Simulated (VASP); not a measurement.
# AgBr (Fm-3m) in VASP: single point with HSE06

Aim: the single point of AgBr with HSE06.

Program: VASP 6.6.1. These are calculated values, not measurements. Logs are shortened: lines on timing, memory, paths and dates and some standing lists are left out, and cuts for length are marked.

### Step 1. The cell of the first run

Symmetry: Fm-3m, No. 225, cubic system. Conventional cell: a = 5.770 Å, b = 5.770 Å, c = 5.770 Å, α = 90.00°, β = 90.00°, γ = 90.00°. Ag (site symmetry m-3m) has 6 Br at 2.88 Å within 3.8 Å. Br (site symmetry m-3m) has 6 Ag at 2.88 Å within 3.8 Å.

### Step 2. Single point, HSE06

POSCAR reads:

```
AgBr
1.0
    0.0000000000      2.8850000000      2.8850000000
    2.8850000000      0.0000000000      2.8850000000
    2.8850000000      2.8850000000      0.0000000000
Ag Br
1 1
Direct
    0.0000000000      0.0000000000      0.0000000000
    0.5000000000      0.5000000000      0.5000000000
```

INCAR.step1 reads:

```
PREC     = Accurate       # precision mode
ENCUT    = 400            # plane-wave cutoff, eV
EDIFF    = 1E-5           # SCF threshold, eV
ISMEAR   = 0              # smearing method
SIGMA    = 0.01           # smearing width, eV
LREAL    = F              # projectors in reciprocal space
LASPH    = T              # aspherical terms in the spheres
NELM     = 120            # most SCF steps
ALGO     = Normal         # electronic algorithm
ISIF     = 2              # what is computed and relaxed
LWAVE    = T              # write WAVECAR
GGA      = PE             # functional
NBANDS   = 16             # bands
GGA_COMPAT= F            
LUSENCCL = F
```

INCAR.step2 reads:

```
PREC     = Accurate       # precision mode
ENCUT    = 400            # plane-wave cutoff, eV
EDIFF    = 1E-6           # SCF threshold, eV
ISMEAR   = 0              # smearing method
SIGMA    = 0.01           # smearing width, eV
LREAL    = F              # projectors in reciprocal space
LASPH    = T              # aspherical terms in the spheres
NELM     = 120            # most SCF steps
ALGO     = Normal         # electronic algorithm
ISIF     = 2              # what is computed and relaxed
LWAVE    = F              # write WAVECAR
LCHARG   = T              # write CHGCAR
GGA      = PE             # functional
LHFCALC  = T              # exact exchange
HFSCREEN = 0.2079         # screening, 1/A
PRECFOCK = Normal       
LELF     = T              # ELF
LVHAR    = T            
ISTART   = 1            
NBANDS   = 16             # bands
GGA_COMPAT= F            
LUSENCCL = F
```

KPOINTS reads:

```
Automatic mesh
0
Gamma
  6 6 6
```

Potentials or basis: VASP PAW PBE potentials, release 64 (Ag, Br).

On the command line:

```
$ cat potpaw_PBE.64/Ag/POTCAR potpaw_PBE.64/Br/POTCAR > POTCAR
$ cp INCAR.step1 INCAR
$ mpirun -np 1 vasp_std > vasp.out
$ cp INCAR.step2 INCAR
$ mpirun -np 1 vasp_std > vasp.out
```

OUTCAR:

```text
PREC = Accurate
   ENCUT = 400
   EDIFF = 1E-6
   ISMEAR = 0
   LREAL = F
   LASPH = T
   NELM = 120
   ISIF = 2
   GGA = PE
   LHFCALC = T
   HFSCREEN = 0.2079
   PRECFOCK = Normal
   ISTART = 1

 ion  position               nearest neighbor table
   1  0.000  0.000  0.000-   2 2.88   2 2.88   2 2.88   2 2.88   2 2.88   2 2.88
   2  0.500  0.500  0.500-   1 2.88   1 2.88   1 2.88   1 2.88   1 2.88   1 2.88

  LATTYP: Found a face centered cubic cell.
 ALAT       =     5.7700000000

  Lattice vectors:

 A1 = (   0.0000000000,   2.8850000000,   2.8850000000)
 A2 = (   2.8850000000,   0.0000000000,   2.8850000000)
 A3 = (   2.8850000000,   2.8850000000,   0.0000000000)

Analysis of symmetry for initial positions (statically):
=====================================================================
 Subroutine PRICEL returns:
 Original cell was already a primitive cell.

 Routine SETGRP: Setting up the symmetry group for a
 face centered cubic supercell.

 Subroutine GETGRP returns: Found 48 space group operations
 (whereof 48 operations were pure point group operations)
 out of a pool of 48 trial point group operations.

The static configuration has the point symmetry O_h .

Analysis of symmetry for dynamics (positions and initial velocities):
=====================================================================
 Subroutine PRICEL returns:
 Original cell was already a primitive cell.

 Routine SETGRP: Setting up the symmetry group for a
 face centered cubic supercell.

 Subroutine GETGRP returns: Found 48 space group operations
 (whereof 48 operations were pure point group operations)
 out of a pool of 48 trial point group operations.

The dynamic configuration has the point symmetry O_h .

 Subroutine INISYM returns: Found 48 space group operations
 (whereof 48 operations are pure point group operations),
 and found     1 'primitive' translations

----------------------------------------------------------------------------------------

                                     Primitive cell

  volume of cell :      48.0250

  direct lattice vectors                    reciprocal lattice vectors
     0.000000000  2.885000000  2.885000000    -0.173310225  0.173310225  0.173310225
     2.885000000  0.000000000  2.885000000     0.173310225 -0.173310225  0.173310225
     2.885000000  2.885000000  0.000000000     0.173310225  0.173310225 -0.173310225

  length of vectors
     4.080006127  4.080006127  4.080006127     0.300182116  0.300182116  0.300182116
[... 80 lines left out ...]
   POTIM  = 0.5000    time-step for ionic-motion
   TEBEG  =    0.0;   TEEND  =   0.0 temperature during run
   PSTRESS=    0.0 pullay stress
   NELECT =      18.0000    total number of electrons
   NUPDOWN=      -1.0000    fix difference up-down
   EMIN   =  10.00;   EMAX   =-10.00  energy-range for DOS
   EFERMI =   0.00;   METHOD = LEGACY
   ISMEAR =     0;   SIGMA  =   0.01  broadening in eV -4-tet -1-fermi 0-gaus
   EFERMI_NEDOS =   21; number of points for ismear=-14 and -15
   IALGO  =     38    algorithm
   IMIX   =      1    mixing-type and parameters
     AMIX     =   0.40;   BMIX     =  1.00
     AMIX_MAG =   1.60;   BMIX_MAG =  1.00
  volume/ion in A,a.u.               =      24.01       162.04
  Fermi-wavevector in a.u.,A,eV,Ry     =   1.180347  2.230533 18.955909  1.393220
  Thomas-Fermi vector in A             =   2.316641
   LORBIT       =      0    0 simple, 1 ext, 2 COOP (PROOUT), +10 PAW based schemes
   GGA     = PE    functional components
   LHFCALC =     T    Hartree Fock is set to
   PRECFOCK=normal    Normal, Fast or Accurate (Low or Medium for compatibility)
   ENCUT4O =  -1.0   cutoff for four orbital integrals eV
   NKREDX  =     1    reduce k-point grid by
   NKREDY  =     1    reduce k-point grid by
   NKREDZ  =     1    reduce k-point grid by
   AEXX    =    0.2500 exact exchange contribution
   HFSCREEN=    0.2079 screening length (either q_TF or 0.3 A-1)
   HFSCREENC=   0.2079 screening length for correlation (either q_TF or 0.3 A-1)
   ENCUTFOCK=  -1.0 apply spherical cutoff to Coloumb kernel
   IVDW    =     0    specifies the selected vdW correction
   LEPSILON=     F    determine dielectric tensor
   LRPA    =     F    only Hartree local field effects (RPA)
 non-spin polarized calculation
 Gauss-broadening in eV      SIGMA  =   0.01
  energy-cutoff  :      400.00
  volume of cell :       48.03
 maximum number of plane-waves:       893
 NGX is ok and might be reduce to    28
  NGX = 20; NGY = 20; NGZ = 20

 number of electron      17.9999993 magnetization

 Free energy of the ion-electron system (eV)
  ---------------------------------------------------
  ext. energy  EPLUGINS =         0.00000000
  ---------------------------------------------------
  free energy    TOTEN  =        -6.09651541 eV

  energy without entropy =       -6.09651541  energy(sigma->0) =       -6.09651541

 E-fermi :   2.6479     XC(G=0):  -8.0794

 val. band max:        2.5163415892   @ k =   0.5000   0.0000   0.0000
 cond. band min:       4.5199583127   @ k =   0.0000   0.0000   0.0000
 fundamental gap:      2.0036167235
 Fermi energy:         2.6479073321

 k-point     1 :       0.0000    0.0000    0.0000
  band No.  band energies     occupation
      1     -13.4899      2.00000
      2      -0.7710      2.00000
      3      -0.7710      2.00000
      4      -0.7372      2.00000
      5      -0.7372      2.00000
      6      -0.7372      2.00000
[... 281 lines left out ...]
      3      -1.6644      2.00000
      4      -1.3368      2.00000
      5      -0.3502      2.00000
      6      -0.3460      2.00000
[... 8 lines left out ...]
     15      17.8035      0.00000
     16      19.0106      0.00000

------------------------ aborting loop because EDIFF is reached ----------------------------------------

  FORCE on cell =-STRESS in cart. coord.  units (eV):
  Direction    XX          YY          ZZ          XY          YZ          ZX
  --------------------------------------------------------------------------------------
  -------------------------------------------------------------------------------------
  Total        0.2937840      0.2937840      0.2937840     -0.0000000     -0.0000000     -0.0000000
  in kB        9.8010209      9.8010209      9.8010209     -0.0000000     -0.0000000     -0.0000000
  external PRESSURE =       9.8010209 kB  Pullay stress =       0.0000000 kB

 VOLUME and BASIS-vectors are now :
 -----------------------------------------------------------------------------
  energy-cutoff  :      400.00
  volume of cell :       48.03
      direct lattice vectors                 reciprocal lattice vectors
     0.000000000  2.885000000  2.885000000    -0.173310225  0.173310225  0.173310225
     2.885000000  0.000000000  2.885000000     0.173310225 -0.173310225  0.173310225
     2.885000000  2.885000000  0.000000000     0.173310225  0.173310225 -0.173310225

 POSITION                                       TOTAL-FORCE (eV/Angst)
 -----------------------------------------------------------------------------------
      0.00000      0.00000      0.00000         0.000000      0.000000     -0.000000
      2.88500      2.88500      2.88500         0.000000     -0.000000      0.000000
 -----------------------------------------------------------------------------------
    total drift:                               -0.000002     -0.000002     -0.000002

  FREE ENERGIE OF THE ION-ELECTRON SYSTEM (eV)
  ---------------------------------------------------
  free  energy   TOTEN  =        -6.0965154112 eV

  energy  without entropy=       -6.0965154112  energy(sigma->0) =       -6.09651541
```

It took 44 min on 1 × NVIDIA H100 80GB with 1 thread of AMD EPYC 7R13 (Zen 3), shared host; peak memory 1.2 GiB.

Results:

- Free energy: -6.0965 eV
- Pressure: 1.0 GPa
- Band gap on the k mesh: 2.00 eV (least direct gap 3.79 eV)

Levels at points of the mesh, in eV from the valence-band top:
```csv
k point,band 7,band 8,band 9,band 10,band 11,band 12
"(0.00, 0.00, 0.00)",-1.78,-1.78,-1.78,2.00,11.31,11.31
"(0.50, 0.00, 0.00)",-2.48,0.00,0.00,5.00,8.21,8.21
"(0.50, 0.50, 0.00)",-2.77,-2.74,-2.74,3.06,8.27,10.56
```

Caveat: the PAW data sets were made with another functional, which shifts forces and pressure a little.
